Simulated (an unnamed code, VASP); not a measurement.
**Cross-check of TiCoSeSCl2 (1T-CoCl2 under 1T-TiSSe, AA) between VASP and the unnamed code**

Aim: how closely do two programs agree when they are given the same cell, functional and k mesh? Of the first pair: The structure shown is the start of the unnamed-code relaxation below; VASP solves that cell, so the two are compared at the walk's first step.

Main program and level: unnamed code; plane waves, with VASP 6.6.1 beside it; PBE with D3(BJ), DFT+U.

## (1) Starting point

The cell holds 6 atoms: 2 Cl, 1 Co, 1 Se, 1 Ti and 1 S. Its edges and angles: a = 3.507 Å, b = 3.507 Å, c = 47.374 Å, α = 90.0°, β = 90.0°, γ = 120.0°. Vacuum lies along c.

## (2) the unnamed code: relaxation, PBE with D3(BJ), DFT+U

The unnamed code runs on its default PAW (the set named soft_2) files.

The two programs are compared at the cell with which this relaxation starts, whose forces are those of its first step.

input.yaml reads:

```yaml
crystal:
  lattice:
    - [3.5075, 0.0, 0.0]
    - [-1.75375, 3.0375841038, 0.0]
    - [0.0, 0.0, 47.3735681671]
  atoms:
    - { symbol: Cl, position: [0.6666666667, 0.3333333333, 0.413732821] }
    - { symbol: Co, position: [0.0, 0.0, 0.4329287227], spin: 3.0 }
    - { symbol: Cl, position: [0.3333333333, 0.6666666667, 0.4521246245] }
    - { symbol: Se, position: [0.6666666667, 0.3333333333, 0.5175619584] }
    - { symbol: Ti, position: [0.0, 0.0, 0.5544292901] }
    - { symbol: S, position: [0.3333333333, 0.6666666667, 0.586267179] }
  periodic: [true, true, false]
magnetization:
  spin_polarized: true
kpoints:
  mp_grid: { grid: [12, 12, 1] }
hamiltonian:
  xc: pbe
  dispersion: d3bj
  hubbard: { sites: [{ species: Co, l: d, u_eff: 4.0 }] }
scf:
  occupations: { method: fermi_dirac, width: 0.05 }
  convergence: { dr2_threshold: 1.0e-09 }
relax:
  f_tol: 0.004
  max_steps: 90
  cell: {}
output:
  write_potential: true
  write_density: true
  volumetric_format: npy
```

Started as:

```bash
dft run input.yaml --threads 4 --pin off --max-ram 6144MiB --backend cpu --events-out ev --progress --plain --runs-dir out
```

Numbers of over 12 decimals in the logs are rounded to 6 here.

The program printed:

```text
Warning: relax.cell: scf.convergence.dr2_threshold = 1e-9 eV is looser than the 1.81664823663e-10 eV advised for a relaxation that steers and ends on the stress (1e-10 eV for each atom of the cell: 6, times the square of relax.cell.stress_2d_tol = 0.05 N/m over 18.2 Å (the atoms' height at the walk's start and 5 Å past either face), 2.751e-2 GPa, over a crystal's default 0.05). What an SCF threshold leaves in a stress goes as its square root, and in the free energy as the threshold itself, and one threshold admits the most on a small cell: [figures from the program's tests cut] Set scf.convergence.dr2_threshold to 1.81664823663e-10 eV or tighter. [rest of the remark cut]
Cl: projections on atomic orbitals take those of the free atom [Ne] 3s2 3p5, of charge +0.00 (hamiltonian.pseudopotentials.projection_atoms); the dataset's partial waves leave at most 2.1e-7 of an orbital's norm unspanned inside its sphere
Co: projections on atomic orbitals take those of the free atom [Ne] 3s2 3p6 3d7 4s2, of charge +0.00 (hamiltonian.pseudopotentials.projection_atoms); the dataset's partial waves leave at most 1.4e-6 of an orbital's norm unspanned inside its sphere
Se: projections on atomic orbitals take those of the free atom [Ar] 3d10 4s2 4p4, of charge +0.00 (hamiltonian.pseudopotentials.projection_atoms); the dataset's partial waves leave at most 2.3e-6 of an orbital's norm unspanned inside its sphere
Ti: projections on atomic orbitals take those of the free atom [Ne] 3s2 3p6 3d2 4s2, of charge +0.00 (hamiltonian.pseudopotentials.projection_atoms); the dataset's partial waves leave at most 4.1e-7 of an orbital's norm unspanned inside its sphere
S: projections on atomic orbitals take those of the free atom [Ne] 3s2 3p4, of charge +0.00 (hamiltonian.pseudopotentials.projection_atoms); the dataset's partial waves leave at most 1.6e-7 of an orbital's norm unspanned inside its sphere
Engine: dft, aarch64-unknown-linux-gnu
Pseudopotentials: kind: paw
Pseudopotential: Cl, paw, valence charge 7, recommended cutoff 420 eV (normal), Cl.paw
Pseudopotential: Co, paw, valence charge 17, recommended cutoff 420 eV (normal), Co.paw
Pseudopotential: Se, paw, valence charge 16, recommended cutoff 420 eV (normal), Se.paw
Pseudopotential: Ti, paw, valence charge 12, recommended cutoff 420 eV (normal), Ti.paw
Pseudopotential: S, paw, valence charge 6, recommended cutoff 420 eV (normal), S.paw
Functional definition: PBE
  parameter kappa = 0.804
  parameter beta = 0.066725
  exchange = pbe_x(kappa = kappa, mu = beta*pi^2/3)
  correlation = pbe_c(beta = beta)
Crystal: 6 atoms, lattice volume = 504.733 Å³
Basis set: ecut = 420 eV, 9801 PW (Γ), exchange–correlation on 48×48×640 points (8 copies of the dense FFT grid, shifted against one another)
Bands: 41, of which v1, the nominal top of the filled ones, is band 33 counted from 1 (32 counted from 0)
Symmetry: 6 space group operations
Space group: P3m1 (ITA 156), of the structure as read, at distance tolerance 8.0e-5 Å
Magnetic group: BNS 156.49 (UNI 1279), of the structure as read, at distance tolerance 8.0e-5 Å
k-points: 19 of 144 (time reversal used)
Non-local potential: Cl, projectors of the file, l = 0: 2, l = 1: 2, l = 2: 2
Non-local potential: Co, projectors of the file, l = 0: 3, l = 1: 2, l = 2: 3, l = 3: 1
Non-local potential: Se, projectors of the file, l = 0: 2, l = 1: 2, l = 2: 3, l = 3: 1
Non-local potential: Ti, projectors of the file, l = 0: 3, l = 1: 2, l = 2: 3, l = 3: 1
Non-local potential: S, projectors of the file, l = 0: 2, l = 1: 2, l = 2: 2
PAW form: soft (Blöchl's): semilocal exchange-correlation on the pseudo side does not see the compensation charge
PAW one-centre angular grid: Cl, 110 points (default); XC on 64 Gauss nodes
PAW one-centre angular grid: Co, 590 points (default); XC on 64 Gauss nodes
PAW one-centre angular grid: Se, 590 points (default); XC on 64 Gauss nodes
PAW one-centre angular grid: Ti, 590 points (default); XC on 64 Gauss nodes
PAW one-centre angular grid: S, 110 points (default); XC on 64 Gauss nodes
Starting moments: Σ|m| = 3 μB on 1 of 6 sites
Initial wavefunctions: pseudopotential atomic-orbital guess
Functional: x = pbe(κ = 0.804, μ = 0.219515), c = pbe(β = 0.066725)
[...]
SCF iter  18: F=—  HF=-16162.111909 eV  |F-HF|=—  |Δ(HF+E_count)|=   5.11e-5  Δρ=7.18e-5 (↑6.86e-5 ↓7.18e-5)  dr2=4.15e-4  dr2_m=2.98e-6  M=3.000 μB ∫|m|=3.032 μB  β_m=0.51  ethr=3.20e-6  ⟨swp⟩=2.6  Hψ=2807  notcnv=0  defer=47
SCF iter  19: F=—  HF=-16162.112010 eV  |F-HF|=—  |Δ(HF+E_count)|=   1.00e-4  Δρ=9.98e-5 (↑9.98e-5 ↓9.91e-5)  dr2=2.12e-3  dr2_m=1.73e-6  M=3.000 μB ∫|m|=3.032 μB  β_m=0.33  ethr=6.39e-7  ⟨swp⟩=2.9  Hψ=2600  notcnv=0  defer=47  recentre
SCF iter  20: F=—  HF=-16162.111841 eV  |F-HF|=—  |Δ(HF+E_count)|=   1.69e-4  Δρ=3.84e-5 (↑2.81e-5 ↓3.84e-5)  dr2=6.85e-5  dr2_m=1.43e-6  M=3.000 μB ∫|m|=3.032 μB  β_m=0.37  ethr=6.39e-7  ⟨swp⟩=2.2  Hψ=1929  notcnv=0  defer=47
SCF iter  21: F=—  HF=-16162.111839 eV  |F-HF|=—  |Δ(HF+E_count)|=   1.11e-6  Δρ=1.86e-5 (↑9.77e-6 ↓1.86e-5)  dr2=3.46e-6  dr2_m=4.31e-7  M=3.000 μB ∫|m|=3.032 μB  β_m=0.57  ethr=1.05e-7  ⟨swp⟩=2.3  Hψ=1963  notcnv=0  defer=47
[...]
SCF iter  25: F=—  HF=-16162.111843 eV  |F-HF|=—  |Δ(HF+E_count)|=   2.37e-8  Δρ=1.28e-6 (↑1.28e-6 ↓5.94e-7)  dr2=1.92e-8  dr2_m=1.73e-9  M=3.000 μB ∫|m|=3.032 μB  β_m=0.42  ethr=1.10e-10  ⟨swp⟩=3.0  Hψ=2647  notcnv=0  defer=47
SCF iter  26: F=—  HF=-16162.111843 eV  |F-HF|=—  |Δ(HF+E_count)|=  4.00e-11  Δρ=3.96e-7 (↑3.68e-7 ↓3.96e-7)  dr2=4.62e-9  dr2_m=3.77e-10  M=3.000 μB ∫|m|=3.032 μB  β_m=0.40  ethr=2.96e-11  ⟨swp⟩=2.9  Hψ=2661  notcnv=0  defer=47
SCF iter  27: F=-16162.111843 eV  HF=-16162.111843 eV  |F-HF|=1.67e-10  |Δ(HF+E_count)|=  3.46e-11  Δρ=1.54e-7 (↑1.33e-7 ↓1.54e-7)  dr2=2.56e-10  dr2_m=7.04e-11  M=3.000 μB ∫|m|=3.032 μB  ethr=1.54e-12  ⟨swp⟩=2.4  Hψ=5149  notcnv=0
SCF 1 converged in 27 iterations: F = -16162.111843 eV  dr2 = 2.56e-10
Symmetry: 2 space group operations
k-points: 43 of 144 (time reversal used)
Initial density: read from a saved state, or passed on in memory by an earlier SCF of this step, an earlier step, the calling program or the single point that the run made first
Initial wavefunctions: those read from a saved state, or passed on in memory by an earlier step or the calling program
iter 1 solved again at ethr=1.00e-12 eV; its pass at ethr=1.54e-6 eV (dr2=2.50e-10 eV) is discarded
SCF iter   1: F=—  HF=-16162.111843 eV  |F-HF|=—  |Δ(HF+E_count)|=         —  Δρ=1.55e-7 (↑1.33e-7 ↓1.55e-7)  dr2=2.50e-10  dr2_m=7.06e-11  M=3.000 μB ∫|m|=3.032 μB  ethr=1.00e-12  ⟨swp⟩=1.5  Hψ=22453  notcnv=0
spin=Collinear: Resta preconditioning applied to the charge; magnetization (m = ρ↑ − ρ↓) channel mixes plain (no charge-response kernel on spin).
SCF iter   2: F=—  HF=-16162.109949 eV  |F-HF|=—  |Δ(HF+E_count)|=   1.89e-3  Δρ=2.06e-4 (↑1.29e-4 ↓2.06e-4)  dr2=4.40e-4  dr2_m=1.48e-5  M=3.000 μB ∫|m|=3.032 μB  ethr=1.54e-6  ⟨swp⟩=1.7  Hψ=18951  notcnv=0
SCF iter   3: F=—  HF=-16162.111849 eV  |F-HF|=—  |Δ(HF+E_count)|=   1.90e-3  Δρ=3.89e-5 (↑2.70e-5 ↓3.89e-5)  dr2=1.48e-4  dr2_m=7.71e-7  M=3.000 μB ∫|m|=3.032 μB  ethr=1.02e-6  ⟨swp⟩=1.0  Hψ=8089  notcnv=0
SCF iter   4: F=—  HF=-16162.111843 eV  |F-HF|=—  |Δ(HF+E_count)|=   6.12e-6  Δρ=4.89e-6 (↑4.11e-6 ↓4.89e-6)  dr2=1.80e-6  dr2_m=1.08e-8  M=3.000 μB ∫|m|=3.032 μB  ethr=2.34e-7  ⟨swp⟩=1.0  Hψ=7409  notcnv=0
a single-point calculation of the run's input, under the relaxation's own `scf.mixing.negative_modes` where the relaxation goes by `scf.lower_state_search: light` itself or types `scf.max_iter`, was made at the relaxed geometry, from the atoms, in 31 SCF iterations in all. It converged +0.0 meV from the relaxation's final energy, with moments (0.11, 2.63, 0.11, 0.00, 0.00, 0.00 Bohr magnetons, atom by atom), which does not count as lower, and the relaxation's result stands. No further magnetic order was relaxed to its end, and one can end lower (see `relax.adjacent_minimum`).
SCF converged after 5 iterations
Magnetization: 3.0003 μB (34.0001 up, 30.9999 down)
Absolute magnetization: 3.0301 μB (∫|ρ↑−ρ↓|, with the PAW one-centre terms)
Spin contamination: 0.0162 ħ² per cell (⟨S²⟩ above its minimum at these occupations)
Per-site moments (μB) at R_I (Å): [(0.114713, 1.006617), (2.629093, 1.004929), (0.114311, 1.004929), (0.00124026, 1.062448), (0.0020444, 0.994718), (0.000587081, 0.994718)]
Free energy (F): -16162.111843 eV
Harris-Foulkes:  -16162.111843 eV  (|F-HF|=4.73e-11)
Internal energy: -16162.107577 eV  (E = F + TS)
E sigma→0 (E₀):  -16162.109710 eV
Entropy (-TS):   -0.004266 eV (-0.711 meV/atom)
Fermi energy:    -5.420413 eV
--- Per-component energies (eV) ---
  E_band       = -1931.793442
  E_kinetic    = 1261.310659
  E_local      = -312856.063790  (includes V_loc(G=0)·N_el)
  E_nonlocal   = -39.525978
  E_hartree    = 155453.918380
  E_xc         = -668.594782
  E_vxc        = -752.063281  (∫ρ·V_xc dr)
  E_hubbard    = 0.638696  (on-site DFT+U / exact-exchange correction)
  E_vhub       = -13.353402  (the Hubbard potential's part of the band-sum identity)
  E_paw        = -6394.626955  (= ΣΔE_a)
  E_vpaw       = -439.932299  (= ΣTr[D̂ρ^β])
  E_aug_tail   = -0.000220  (compensation charges beyond the density's cutoff)
  E_ewald      = 147082.451476
  E_disp       = -1.615064  (pairwise vdW)
  E_smearing   = -0.004266  (= −TS)
  E_closure    = -0.000000  (closes the sum)
  Σ components = -16162.111843   (vs F -16162.111843, Δ=0.00e0)
--- Forces (eV/Å), atoms counted from 1 ---
  atom   1  Cl     0.00000000    -0.00000000     0.00030020
  atom   2  Co     0.00000000     0.00000000     0.00039608
  atom   3  Cl    -0.00000000     0.00000000    -0.00069054
  atom   4  Se    -0.00000000     0.00000000    -0.00001546
  atom   5  Ti     0.00000000    -0.00000000    -0.00021085
  atom   6  S      0.00000000    -0.00000000     0.00021200
  max |Σ_I F_I| component: 8.55e-6 eV/Å
--- 2D stress c σ (N/m, compression-positive) ---
        0.018922       0.000000       0.000000
        0.000000       0.018922      -0.000000
        0.000000      -0.000000       0.000000
  P = ½ c Tr σ = 0.0189 N/m
--- Band table (eV; the first three rows and the last of 38) ---
  k-point 0 ↑: bands = [... 29 lower, -7.3674, -7.3674, -6.7460, -5.1534, -5.1534, -5.0375, -5.0375, -4.3958, ... 4 higher]
  k-point 1 ↑: bands = [... 29 lower, -7.6082, -7.4036, -6.5737, -5.9336, -5.6287, -4.8562, -4.5855, -4.1909, ... 4 higher]
  k-point 2 ↑: bands = [... 29 lower, -8.1180, -7.4736, -7.0840, -6.3497, -6.0909, -4.9295, -4.2096, -3.9614, ... 4 higher]
  k-point 18 ↓: bands = [... 29 lower, -7.8402, -7.7178, -4.5620, -4.4089, -4.1264, -4.0498, -3.9653, -3.8795, ... 4 higher]
  the weakly bound empty levels are not read free of the cell's end (hubbard_term)
--- Relaxed structure (8 steps of the walk, 8 accepted, 1 SCFs on fresh bases) ---
  F+E_penalty+E_count = -16162.11184286 eV   max|allowed force component| = 6.891e-4 eV/Å   (the final SCF, on the basis selected at the relaxed cell)
  cell:  # Å, volume = 499.1828 Å³
    - [3.488160, 0.0, 0]
    - [-1.744080, 3.020836, 0]
    - [0, 0, 47.3735681671]
  atoms:
    - { symbol: Cl, position: [0.666667, 0.333333, 0.400436] }
    - { symbol: Co, position: [0, 0, 0.429527] }
    - { symbol: Cl, position: [0.333333, 0.666667, 0.458464] }
    - { symbol: Se, position: [0.666667, 0.333333, 0.524278] }
    - { symbol: Ti, position: [0, 0, 0.558171] }
    - { symbol: S, position: [0.333333, 0.666667, 0.586169] }
```

Elapsed: 8.1 min, on 4 threads of Arm Neoverse V1, shared host; peak memory 3.7 GiB.

In the SCF lines HF is the Harris–Foulkes energy and dr2 the Hartree energy of the density residual, in eV; the loop may stop once dr2 is under the threshold and the program's other checks hold. Hψ counts applications of the Hamiltonian.

(Continued in part 2 of 2.)

[Lines on the potential files, build, host, timing and source positions are cut from VASP's logs without a mark.]

[Logs are printed without paths, hosts, clocks, repeated set-up lines and the standing remarks that a program may print on its own settings, such as how far it seeks lower states.]

[Hosts, paths, dates, database ids (printed as entryN), source tags and the programs' standing remarks are cut or masked in the printed files.]

[VASP runs that did not converge can be left out without a line of their own.]
